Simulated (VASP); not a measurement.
Input:

```yaml
crystal:
  lattice:
    - [0.00000, 3.04777, 3.04777]
    - [3.04777, 0.00000, 3.04777]
    - [3.04777, 3.04777, 0.00000]
  atoms:
    - { symbol: Sr, position: [0.00000, 0.00000, 0.00000] }
```

Computed with r2SCAN meta-GGA, VASP's PBE PAW potentials (set 64) (plane waves; VASP). Numerical set-up: 480 eV cut-off, 10×10×10 Γ-centred mesh, first-order Methfessel-Paxton smearing of 0.10 eV, potentials Sr_sv.

Each row applies one change to this cell, which was relaxed at other settings and keeps the small stress of the first row; at a fixed cut-off the stress holds a Pulay part, so it need not integrate to ΔE exactly. Stress is in GPa, positive when the cell is compressed. At a uniaxial strain of 0.5 % the mesh's noise is as large as the change in stress, so that row gives no elastic constants.

```tsv
change	ΔE (meV/atom)	σxx	σyy	σzz	largest shear component, with its sign (GPa)	largest force (eV/Å)
none	0.0	0.06	0.06	0.06	0.00	0.000
isotropic strain of -4.0 %	…	…	…	…	…	…
isotropic strain of -3.0 %	…	…	…	…	…	…
uniaxial strain of -0.5 % along y	0.2	0.11	0.12	0.11	0.00	0.000
```

Complete the blanks.

- isotropic strain of -3.0 %, ΔE (meV/atom): 19.3
- isotropic strain of -3.0 %, σxx: 1.21
- isotropic strain of -3.0 %, σyy: 1.21
- isotropic strain of -3.0 %, σzz: 1.21
- isotropic strain of -3.0 %, largest shear component, with its sign (GPa): 0.00
- isotropic strain of -3.0 %, largest force (eV/Å): 0.000
- isotropic strain of -4.0 %, ΔE (meV/atom): 33.6
- isotropic strain of -4.0 %, σxx: 1.67
- isotropic strain of -4.0 %, σyy: 1.67
- isotropic strain of -4.0 %, σzz: 1.67
- isotropic strain of -4.0 %, largest shear component, with its sign (GPa): 0.00
- isotropic strain of -4.0 %, largest force (eV/Å): 0.000

Failed runs are left out, and for metals the shear rows, which the mesh's noise covers.

The compound is Sr in the fcc structure.
